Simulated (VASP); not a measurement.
Calculation: PBE GGA, VASP's PBE PAW potentials (set 64) (plane waves; VASP).

A VASP calculation is set up with these files.

**POSCAR**
```
YN
1
    0.0000000000     2.4524426897     2.4524426897
    2.4524426897     0.0000000000     2.4524426897
    2.4524426897     2.4524426897    -0.0000000000
Y N
1 1
Direct
  0.0000000000   0.0000000000   0.0000000000
  0.4898060819   0.5101939181   0.4898060819
```

**INCAR**
```
# general
SYSTEM =YN
PREC   =Accurate
ENCUT  =600
LREAL  =F
LASPH  =T

# electronic loop
EDIFF  =1E-7
NELM   =100
ALGO   =Normal
LMAXMIX=4

# smearing
ISMEAR =0
SIGMA  =0.05

# functional
GGA    =PE

# ions
ISIF   =2

# output
LWAVE  =F
LCHARG =F
```

KPOINTS:
```
Automatic
0
Gamma
8 8 8
```

POTCAR, in this order: Y_sv N (PBE.64 set). Program: vasp_std.

The resulting files:

### OSZICAR
```
       N       E                     dE             d eps       ncg     rms          rms(c)
DAV:   1     0.641835163060E+02    0.64184E+02   -0.95712E+03  1416   0.150E+03
DAV:   2    -0.182476947536E+02   -0.82431E+02   -0.76332E+02  1856   0.284E+02
DAV:   3    -0.218206994048E+02   -0.35730E+01   -0.35492E+01  1892   0.531E+01
DAV:   4    -0.219290900593E+02   -0.10839E+00   -0.10833E+00  1868   0.810E+00
DAV:   5    -0.219307134489E+02   -0.16234E-02   -0.16233E-02  1836   0.874E-01    0.308E+01
DAV:   6    -0.184088530513E+02    0.35219E+01   -0.18126E+01  1728   0.318E+01    0.315E+01
DAV:   7    -0.182484851469E+02    0.16037E+00   -0.14034E+00  1796   0.907E+00    0.238E+01
DAV:   8    -0.182415229793E+02    0.69622E-02   -0.30193E-01  1700   0.532E+00    0.916E+00
DAV:   9    -0.182271131046E+02    0.14410E-01   -0.53927E-02  1852   0.200E+00    0.683E-01
DAV:  10    -0.182272613155E+02   -0.14821E-03   -0.80054E-04  1728   0.288E-01    0.628E-01
DAV:  11    -0.182274956824E+02   -0.23437E-03   -0.11310E-03  1684   0.367E-01    0.116E-01
DAV:  12    -0.182274759321E+02    0.19750E-04   -0.94290E-05  1700   0.971E-02    0.147E-01
DAV:  13    -0.182274736590E+02    0.22730E-05   -0.93454E-06  1932   0.257E-02    0.538E-02
DAV:  14    -0.182274731191E+02    0.53995E-06   -0.62422E-07  1708   0.788E-03    0.203E-02
DAV:  15    -0.182274726627E+02    0.45636E-06   -0.70767E-07  1768   0.744E-03    0.258E-03
DAV:  16    -0.182274726765E+02   -0.13746E-07   -0.20318E-08   852   0.151E-03
   1 F= -.18227473E+02 E0= -.18227472E+02  d E =-.128650E-05
```

OUTCAR:
```
------------------------ aborting loop because EDIFF is reached ----------------------------------------
  FORCE on cell =-STRESS in cart. coord.  units (eV):
  Direction    XX          YY          ZZ          XY          YZ          ZX
  --------------------------------------------------------------------------------------
  Total       -0.0402468      0.0527756     -0.0402468      0.0000000      0.0000000      0.0000000
  in kB       -2.1858270      2.8662709     -2.1858270      0.0000000      0.0000000      0.0000000
  external PRESSURE =      -0.5017943 kB  Pullay stress =       0.0000000 kB
  volume of cell :       29.50
      direct lattice vectors                 reciprocal lattice vectors
     0.000000000  2.452442690  2.452442690    -0.203878363  0.203878363  0.203878363
     2.452442690  0.000000000  2.452442690     0.203878363 -0.203878363  0.203878363
     2.452442690  2.452442690  0.000000000     0.203878363  0.203878363 -0.203878363
 POSITION                                       TOTAL-FORCE (eV/Angst)
 -----------------------------------------------------------------------------------
      0.00000      0.00000      0.00000         0.000000     -0.065355      0.000000
      2.45244      2.40244      2.45244         0.000000      0.065355      0.000000
 -----------------------------------------------------------------------------------
    total drift:                                0.000000      0.000024      0.000000
  FREE ENERGIE OF THE ION-ELECTRON SYSTEM (eV)
  ---------------------------------------------------
  free  energy   TOTEN  =       -18.2274726765 eV

  energy  without entropy=      -18.2274713900  energy(sigma->0) =      -18.22747203
```
(Selected blocks of OUTCAR.)

### OUTCAR
```
 val. band max:        4.0783295567   @ k =   0.0000   0.0000   0.0000

 cond. band min:       4.2999700397   @ k =   0.5000   0.0000   0.5000


 Fermi energy:         4.1939683148

 k-point     1 :       0.0000    0.0000    0.0000
  band No.  band energies     occupation
      1     -36.7772      2.00000
      2     -16.4292      2.00000
      3     -16.4291      2.00000
      4     -16.4291      2.00000
      5      -8.7934      2.00000
      6       4.0757      1.99918
      7       4.0757      1.99918
      8       4.0783      1.99893
      9       7.2211      0.00000
     10       7.2448      0.00000
     11       7.2448      0.00000
     12       8.1551      0.00000

 k-point     2 :       0.1250    0.0000    0.0000
  band No.  band energies     occupation
      1     -36.7607      2.00000
      2     -16.6099      2.00000
      3     -16.4413      2.00000
      4     -16.4411      2.00000
      5      -8.5349      2.00000
      6       3.1653      2.00000
      7       3.5913      2.00000
      8       3.6110      2.00000
      9       7.3212      0.00000
     10       7.5997      0.00000
     11       7.6025      0.00000
     12       9.0148      0.00000

 k-point     3 :       0.2500    0.0000    0.0000
  band No.  band energies     occupation
      1     -36.7205      2.00000
      2     -17.0104      2.00000
      3     -16.4703      2.00000
      4     -16.4701      2.00000
      5      -7.9290      2.00000
      6       1.6683      2.00000
      7       2.7394      2.00000
      8       2.7494      2.00000
      9       7.7284      0.00000
     10       8.5413      0.00000
     11       8.5439      0.00000
     12      10.5492      0.00000

 k-point     4 :       0.3750    0.0000    0.0000
  band No.  band energies     occupation
      1     -36.6799      2.00000
      2     -17.3723      2.00000
      3     -16.4990      2.00000
      4     -16.4987      2.00000
      5      -7.3268      2.00000
      6       0.4926      2.00000
...
```

The compound is YN in the rock salt structure. This cell was strained or had an atom moved on purpose.
